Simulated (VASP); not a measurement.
# KCaF3 (P6_3/mmc) in VASP: further runs

The runs below take KCaF3 through single point, with r2SCAN.

Program: VASP 6.6.1. These are calculated values, not measurements. Logs are shortened: lines on timing, memory, paths and dates and some standing lists are left out, and cuts for length are marked.

**1. The cell of the first run**

Symmetry: P6_3/mmc, No. 194, hexagonal system. The conventional cell has a = 6.182 Å, b = 6.182 Å, c = 5.282 Å, α = 90.00°, β = 90.00°, γ = 120.00°. Within 4.1 Å of K (site symmetry -6m2) lie 12 F at 3.10 to 3.32 Å and 6 Ca at 3.81 Å. Ca (site symmetry -3m) has 6 F at 2.05 Å and 2 Ca at 2.64 Å within 2.7 Å. Within 2.8 Å of F (site symmetry mm2) lie 2 Ca at 2.05 Å and 2 F at 2.71 Å.

**2. Single point, r2SCAN**

Input file POSCAR:

```
KCaF3
1.0
    6.1822157960      0.0000000000      0.0000000000
   -3.0911078980      5.3539559310      0.0000000000
    0.0000000000      0.0000000000      5.2817864971
K Ca F
2 2 6
Direct
    0.3333333333      0.6666666667      0.7500000000
    0.6666666667      0.3333333333      0.2500000000
    0.0000000000      0.0000000000      0.5000000000
    0.0000000000      0.0000000000      0.0000000000
    0.1460000000      0.2919999999      0.2500000000
    0.8540000000      0.1460000000      0.7500000000
    0.8540000000      0.7080000001      0.7500000000
    0.1460000000      0.8540000000      0.2500000000
    0.7080000001      0.8540000000      0.2500000000
    0.2919999999      0.1460000000      0.7500000000
```

Input file INCAR.step1:

```
  PREC = Accurate
  ENCUT = 520
  ISMEAR = 0
  SIGMA = 0.1
  LREAL = F
  LASPH = T
  NELM = 100
  NBANDS = 51
  GGA = PE
  ALGO = Normal
  EDIFF = 1E-4
  LWAVE = T
  LCHARG = F
```

Input file INCAR.step2:

```
  PREC = Accurate
  ENCUT = 520
  EDIFF = 1E-6
  ISMEAR = 0
  SIGMA = 0.1
  LREAL = F
  LASPH = T
  NELM = 100
  ALGO = Normal
  ISIF = 2
  LWAVE = F
  LCHARG = F
  METAGGA = R2SCAN
  LMIXTAU = T
  NBANDS = 51
  ISTART = 1
```

Input file KPOINTS:

```
regular mesh
0
Gamma
  3 3 4
```

Potentials or basis: VASP PAW PBE potentials, release 64 (K_sv, Ca_sv, F).

Launch:

```
cat potpaw_PBE.64/K_sv/POTCAR potpaw_PBE.64/Ca_sv/POTCAR potpaw_PBE.64/F/POTCAR > POTCAR
cp INCAR.step1 INCAR
mpirun -np 1 vasp_std > vasp.out
cp INCAR.step2 INCAR
mpirun -np 1 vasp_std > vasp.out
```

OUTCAR:

```text
PREC = Accurate
   ENCUT = 520
   EDIFF = 1E-6
   ISMEAR = 0
   LREAL = F
   LASPH = T
   NELM = 100
   ISIF = 2
   METAGGA = R2SCAN
   ISTART = 1

 ion  position               nearest neighbor table
   1  0.333  0.667  0.750-
   2  0.667  0.333  0.250-
   3  0.000  0.000  0.500-   5 2.05   7 2.05   9 2.05  10 2.05   6 2.05   8 2.05   4 2.64   4 2.64

   4  0.000  0.000  0.000-   5 2.05   7 2.05   9 2.05  10 2.05   6 2.05   8 2.05   3 2.64   3 2.64

   5  0.146  0.292  0.250-   3 2.05   4 2.05
   6  0.854  0.146  0.750-   3 2.05   4 2.05
   7  0.854  0.708  0.750-   3 2.05   4 2.05
   8  0.146  0.854  0.250-   3 2.05   4 2.05
   9  0.708  0.854  0.250-   3 2.05   4 2.05
  10  0.292  0.146  0.750-   3 2.05   4 2.05

  LATTYP: Found a hexagonal cell.
 ALAT       =     6.1822157960
 C/A-ratio  =     0.8543516874

  Lattice vectors:

 A1 = (   6.1822157960,   0.0000000000,   0.0000000000)
 A2 = (  -3.0911078980,   5.3539559310,   0.0000000000)
 A3 = (   0.0000000000,   0.0000000000,   5.2817864971)

Analysis of symmetry for initial positions (statically):
=====================================================================
 Subroutine PRICEL returns:
 Original cell was already a primitive cell.

 Routine SETGRP: Setting up the symmetry group for a
 hexagonal supercell.

 Subroutine GETGRP returns: Found 24 space group operations
 (whereof 12 operations were pure point group operations)
 out of a pool of 24 trial point group operations.

The static configuration has the point symmetry D_3d.
 The point group associated with its full space group is D_6h.

Analysis of symmetry for dynamics (positions and initial velocities):
=====================================================================
 Subroutine PRICEL returns:
 Original cell was already a primitive cell.

 Routine SETGRP: Setting up the symmetry group for a
 hexagonal supercell.

 Subroutine GETGRP returns: Found 24 space group operations
 (whereof 12 operations were pure point group operations)
 out of a pool of 24 trial point group operations.

The dynamic configuration has the point symmetry D_3d.
 The point group associated with its full space group is D_6h.

 Subroutine INISYM returns: Found 24 space group operations
 (whereof 12 operations are pure point group operations),
 and found     1 'primitive' translations

----------------------------------------------------------------------------------------

                                     Primitive cell

  volume of cell :     174.8235

  direct lattice vectors                    reciprocal lattice vectors
     6.182215796  0.000000000  0.000000000     0.161754302  0.093388890  0.000000000
    -3.091107898  5.353955931  0.000000000     0.000000000  0.186777779  0.000000000
     0.000000000  0.000000000  5.281786497     0.000000000  0.000000000  0.189329879

  length of vectors
     6.182215796  6.182215796  5.281786497     0.186777779  0.186777779  0.189329879

  position of ions in fractional coordinates (direct lattice)
     0.333333333  0.666666667  0.750000000
     0.666666667  0.333333333  0.250000000
     0.000000000  0.000000000  0.500000000
     0.000000000  0.000000000  0.000000000
     0.146000000  0.292000000  0.250000000
     0.854000000  0.146000000  0.750000000
     0.854000000  0.708000000  0.750000000
     0.146000000  0.854000000  0.250000000
     0.708000000  0.854000000  0.250000000
     0.292000000  0.146000000  0.750000000

  ion indices of the primitive-cell ions
   primitive index   ion index
                 1           1
                 2           2
                 3           3
                 4           4
                 5           5
                 6           6
                 7           7
                 8           8
                 9           9
                10          10

----------------------------------------------------------------------------------------

 KPOINTS: regular mesh

Automatic generation of k-mesh.
 Grid dimensions read from file:
 generate k-points for:    3    3    4

 Generating k-lattice:

  Cartesian coordinates                     Fractional coordinates (reciprocal lattice)
     0.053918101  0.031129630  0.000000000     0.333333333 -0.000000000  0.000000000
     0.000000000  0.062259260  0.000000000     0.000000000  0.333333333  0.000000000
     0.000000000  0.000000000  0.047332470     0.000000000  0.000000000  0.250000000

  Length of vectors
     0.062259260  0.062259260  0.047332470

  Shift w.r.t. Gamma in fractional coordinates (k-lattice)
     0.000000000  0.000000000  0.000000000

 Subroutine IBZKPT returns following result:
 ===========================================

 Found      9 irreducible k-points:

 Following reciprocal coordinates:
            Coordinates               Weight
  0.000000  0.000000  0.000000      1.000000
  0.333333  0.000000  0.000000      6.000000
  0.333333  0.333333  0.000000      2.000000
  0.000000  0.000000  0.250000      2.000000
  0.333333  0.000000  0.250000     12.000000
  0.333333  0.333333  0.250000      4.000000
  0.000000  0.000000  0.500000      1.000000
  0.333333  0.000000  0.500000      6.000000
  0.333333  0.333333  0.500000      2.000000
   k-points           NKPTS =      9   k-points in BZ     NKDIM =      9   number of bands    NBANDS=     51
   number of dos      NEDOS =    301   number of ions     NIONS =     10
   total plane-waves  NPLWV =  92160
   dimension x,y,z NGX =    48 NGY =   48 NGZ =   40
   dimension x,y,z NGXF=    96 NGYF=   96 NGZF=   80
   ions per type =               2   2   6
   NGX,Y,Z   is equivalent  to a cutoff of  12.91, 12.91, 12.59 a.u.
   NGXF,Y,Z  is equivalent  to a cutoff of  25.82, 25.82, 25.18 a.u.
 SYSTEM =  unknown system
   PREC   = accura    normal or accurate (medium, high low for compatibility)
   ISTART =      1    job   : 0-new  1-cont  2-samecut
   ICHARG =      0    charge: 1-file 2-atom 10-const
   ISPIN  =      1    spin polarized calculation?
   LNONCOLLINEAR =      F non collinear calculations
   LSORBIT =      F    spin-orbit coupling
   LASPH  =      T    aspherical Exc in radial PAW
   ENCUT  =  520.0 eV  38.22 Ry    6.18 a.u.  11.49 11.49  9.82*2*pi/ulx,y,z
   NELM   =    100;   NELMIN=  2; NELMDL=  0     # of ELM steps
   EDIFF  = 0.1E-05   stopping-criterion for ELM
   LREAL  =      F    real-space projection
   EDIFFG = 0.1E-04   stopping-criterion for IOM
   NSW    =      0    number of steps for IOM
   IBRION =     -1    ionic relax: 0-MD 1-quasi-New 2-CG
   NFREE  =      0    steps in history (QN), initial steepest desc. (CG)
   ISIF   =      2    stress and relaxation
   ISYM   =      2    0-nonsym 1-usesym 2-fastsym
   POTIM  = 0.5000    time-step for ionic-motion
   TEBEG  =    0.0;   TEEND  =   0.0 temperature during run
   PSTRESS=    0.0 pullay stress
   NELECT =      80.0000    total number of electrons
   NUPDOWN=      -1.0000    fix difference up-down
   EMIN   =  10.00;   EMAX   =-10.00  energy-range for DOS
   EFERMI =   0.00;   METHOD = LEGACY
   ISMEAR =     0;   SIGMA  =   0.10  broadening in eV -4-tet -1-fermi 0-gaus
   EFERMI_NEDOS =   21; number of points for ismear=-14 and -15
   IALGO  =     38    algorithm
   IMIX   =      4    mixing-type and parameters
     AMIX     =   0.40;   BMIX     =  1.00
     AMIX_MAG =   1.60;   BMIX_MAG =  1.00
  volume/ion in A,a.u.               =      17.48       117.98
  Fermi-wavevector in a.u.,A,eV,Ry     =   1.261551  2.383986 21.653829  1.591512
  Thomas-Fermi vector in A             =   2.395005
   LORBIT       =      0    0 simple, 1 ext, 2 COOP (PROOUT), +10 PAW based schemes
   METAGGA = R2SCAN    functional components
   LHFCALC =     F    Hartree Fock is set to
   AEXX    =    0.0000 exact exchange contribution
   IVDW    =     0    specifies the selected vdW correction
   LEPSILON=     F    determine dielectric tensor
   LRPA    =     F    only Hartree local field effects (RPA)
 non-spin polarized calculation
 Gauss-broadening in eV      SIGMA  =   0.10
  energy-cutoff  :      520.00
  volume of cell :      174.82
 maximum number of plane-waves:      4742
 NGX is ok and might be reduce to    48
   NGX = 23   NGY = 23   NGZ = 19

 number of electron      79.9999894 magnetization

 Free energy of the ion-electron system (eV)
  ---------------------------------------------------
  ext. energy  EPLUGINS =         0.00000000
  ---------------------------------------------------
  free energy    TOTEN  =       -77.07266251 eV

  energy without entropy =      -77.07266251  energy(sigma->0) =      -77.07266251

 E-fermi :  -2.6937     XC(G=0):  -8.8027

 val. band max:       -3.2612849613   @ k =   0.0000   0.0000   0.5000
 cond. band min:       3.9987234916   @ k =   0.0000   0.0000   0.0000
 fundamental gap:      7.2600084528
 Fermi energy:        -2.6937052628

 k-point     1 :       0.0000    0.0000    0.0000
  band No.  band energies     occupation
      1     -39.2072      2.00000
      2     -38.6758      2.00000
      3     -30.9234      2.00000
      4     -30.9148      2.00000
      5     -25.0463      2.00000
      6     -24.4889      2.00000
[... 43 lines left out ...]
     50       8.1677      0.00000
     51       8.1677      0.00000

 k-point     2 :       0.3333    0.0000    0.0000
  band No.  band energies     occupation
      1     -39.2071      2.00000
      2     -38.6758      2.00000
      3     -30.9214      2.00000
      4     -30.9163      2.00000
      5     -25.0395      2.00000
      6     -24.5001      2.00000
[... 43 lines left out ...]
     50       8.4434      0.00000
     51       8.4803      0.00000

 k-point     3 :       0.3333    0.3333    0.0000
  band No.  band energies     occupation
      1     -39.2071      2.00000
      2     -38.6758      2.00000
      3     -30.9188      2.00000
      4     -30.9188      2.00000
      5     -25.0362      2.00000
      6     -24.4987      2.00000
[... 313 lines left out ...]
     50       8.2426      0.00000
     51       8.5550      0.00000

 k-point     9 :       0.3333    0.3333    0.5000
  band No.  band energies     occupation
      1     -38.9513      2.00000
      2     -38.9513      2.00000
      3     -30.9184      2.00000
      4     -30.9184      2.00000
      5     -24.3333      2.00000
      6     -24.3333      2.00000
[... 43 lines left out ...]
     50       8.2237      0.00000
     51       8.2237      0.00000

------------------------ aborting loop because EDIFF is reached ----------------------------------------

  FORCE on cell =-STRESS in cart. coord.  units (eV):
  Direction    XX          YY          ZZ          XY          YZ          ZX
  --------------------------------------------------------------------------------------
  -------------------------------------------------------------------------------------
  Total       12.5429376     12.5429376     27.2036000      0.0000000      0.0000000      0.0000000
  in kB      114.9502846    114.9502846    249.3085473      0.0000000      0.0000000      0.0000000
  external PRESSURE =     159.7363722 kB  Pullay stress =       0.0000000 kB

 VOLUME and BASIS-vectors are now :
 -----------------------------------------------------------------------------
  energy-cutoff  :      520.00
  volume of cell :      174.82
      direct lattice vectors                 reciprocal lattice vectors
     6.182215796  0.000000000  0.000000000     0.161754302  0.093388890  0.000000000
    -3.091107898  5.353955931  0.000000000     0.000000000  0.186777779  0.000000000
     0.000000000  0.000000000  5.281786497     0.000000000  0.000000000  0.189329879

 POSITION                                       TOTAL-FORCE (eV/Angst)
 -----------------------------------------------------------------------------------
     -0.00000      3.56930      3.96134        -0.000000      0.000000      0.000000
      3.09111      1.78465      1.32045        -0.000000      0.000000     -0.000000
      0.00000      0.00000      2.64089        -0.000000      0.000000      0.000000
      0.00000      0.00000      0.00000        -0.000000      0.000000      0.000000
      0.00000      1.56336      1.32045        -0.000000      3.283951      0.000000
      4.82831      0.78168      3.96134        -2.843985      1.641976     -0.000000
      3.09111      3.79060      3.96134        -0.000000     -3.283951     -0.000000
     -1.73720      4.57228      1.32045         2.843985     -1.641976      0.000000
      1.73720      4.57228      1.32045        -2.843985     -1.641976      0.000000
      1.35391      0.78168      3.96134         2.843985      1.641976      0.000000
 -----------------------------------------------------------------------------------
    total drift:                               -0.000001      0.000000      0.000000

  FREE ENERGIE OF THE ION-ELECTRON SYSTEM (eV)
  ---------------------------------------------------
  free  energy   TOTEN  =       -77.0726625108 eV

  energy  without entropy=      -77.0726625108  energy(sigma->0) =      -77.07266251
```

It took 3.9 min on 1 thread of AMD EPYC 9R14 (Zen 4), shared host; peak memory 0.33 GiB.

What came out:

```
Free energy            : -77.0727 eV
Pressure               : 16.0 GPa
Largest force          : 3.284 eV/Å
Band gap on the k mesh : 7.26 eV (least direct gap 7.32 eV)
```

Forces on the atoms (eV/Å):
```
K    0.000  0.000  0.000
K    0.000  0.000  0.000
Ca   0.000  0.000  0.000
Ca   0.000  0.000  0.000
F    0.000  3.284  0.000
F   -2.844  1.642  0.000
F    0.000 -3.284  0.000
F    2.844 -1.642  0.000
F   -2.844 -1.642  0.000
F    2.844  1.642  0.000
```

Stress tensor (GPa, compression positive):
```
11.50  0.00  0.00
 0.00 11.50  0.00
 0.00  0.00 24.93
```

Caveat: the cell stands under pressure; the PAW data sets were made with another functional, which shifts forces and pressure a little; an odd mesh through Γ misses points on the zone boundary, where band edges can lie.

**3. Single point, r2SCAN**

This run uses another cell than the first one, of 18.50 Å³/atom.

Input file POSCAR:

```
KCaF3
1.0
    5.9521128437      0.0000000000      0.0000000000
   -2.9760564218      5.1546809288      0.0000000000
    0.0000000000      0.0000000000      6.0306552524
K Ca F
2 2 6
Direct
    0.3333333333      0.6666666667      0.7500000000
    0.6666666667      0.3333333333      0.2500000000
    0.0000000000      0.0000000000      0.5000000000
    0.0000000000      0.0000000000      0.0000000000
    0.1590445708      0.3180891415      0.2500000000
    0.8409554292      0.1590445708      0.7500000000
    0.8409554292      0.6819108585      0.7500000000
    0.1590445708      0.8409554292      0.2500000000
    0.6819108585      0.8409554292      0.2500000000
    0.3180891415      0.1590445708      0.7500000000
```

Input file INCAR.step1:

```
PREC     = Accurate       # precision mode
ENCUT    = 520            # plane-wave cutoff, eV
ISMEAR   = 0              # smearing method
SIGMA    = 0.1            # smearing width, eV
LREAL    = False          # projectors in reciprocal space
LASPH    = True           # aspherical terms in the spheres
NELM     = 80             # most SCF steps
NBANDS   = 51             # bands
GGA      = PE             # functional
ALGO     = Normal         # electronic algorithm
EDIFF    = 1E-4           # SCF threshold, eV
LWAVE    = True           # write WAVECAR
LCHARG   = False          # write CHGCAR
```

Input file INCAR.step2:

```
PREC     = Accurate       # precision mode
ENCUT    = 520            # plane-wave cutoff, eV
EDIFF    = 1E-6           # SCF threshold, eV
ISMEAR   = 0              # smearing method
SIGMA    = 0.1            # smearing width, eV
LREAL    = False          # projectors in reciprocal space
LASPH    = True           # aspherical terms in the spheres
NELM     = 80             # most SCF steps
ALGO     = Normal         # electronic algorithm
ISIF     = 2              # what is computed and relaxed
LWAVE    = False          # write WAVECAR
LCHARG   = False          # write CHGCAR
METAGGA  = R2SCAN         # meta-GGA
LMIXTAU  = True         
NBANDS   = 51             # bands
ISTART   = 1
```

Input file KPOINTS:

```
Automatic mesh
0
Gamma
  3 3 4
```

Potentials or basis: VASP PAW PBE potentials, release 64 (K_sv, Ca_sv, F).

Launch:

```
cat potpaw_PBE.64/K_sv/POTCAR potpaw_PBE.64/Ca_sv/POTCAR potpaw_PBE.64/F/POTCAR > POTCAR
cp INCAR.step1 INCAR
mpirun -np 1 vasp_std > vasp.out
cp INCAR.step2 INCAR
mpirun -np 1 vasp_std > vasp.out
```

It took 4.6 min on 1 thread of AMD EPYC 9R14 (Zen 4), shared host; peak memory 0.36 GiB.

It converged, with:

```
Free energy            : -79.6433 eV
Pressure               : 0.5 GPa
Largest force          : 0.094 eV/Å
Band gap on the k mesh : 6.63 eV
```

Forces in eV/Å, atoms in the order of the input:
```
K    0.000  0.000  0.000
K    0.000  0.000  0.000
Ca   0.000  0.000  0.000
Ca   0.000  0.000  0.000
F    0.000  0.094  0.000
F   -0.081  0.047  0.000
F    0.000 -0.094  0.000
F    0.081 -0.047  0.000
F   -0.081 -0.047  0.000
F    0.081  0.047  0.000
```

Stress tensor (GPa, compression positive):
```
0.27 0.00 0.00
0.00 0.27 0.00
0.00 0.00 0.88
```

Levels at points of the mesh, in eV from the valence-band top:
```csv
k point,band 38,band 39,band 40,band 41,band 42,band 43
"(0.00, 0.00, 0.00)",-0.10,0.00,0.00,6.63,9.08,9.08
"(0.00, 0.00, 0.50)",-0.05,-0.05,-0.05,8.11,8.11,9.37
```

Caveat: the PAW data sets were made with another functional, which shifts forces and pressure a little; an odd mesh through Γ misses points on the zone boundary, where band edges can lie.

(Part 1 of 2 ends here.)
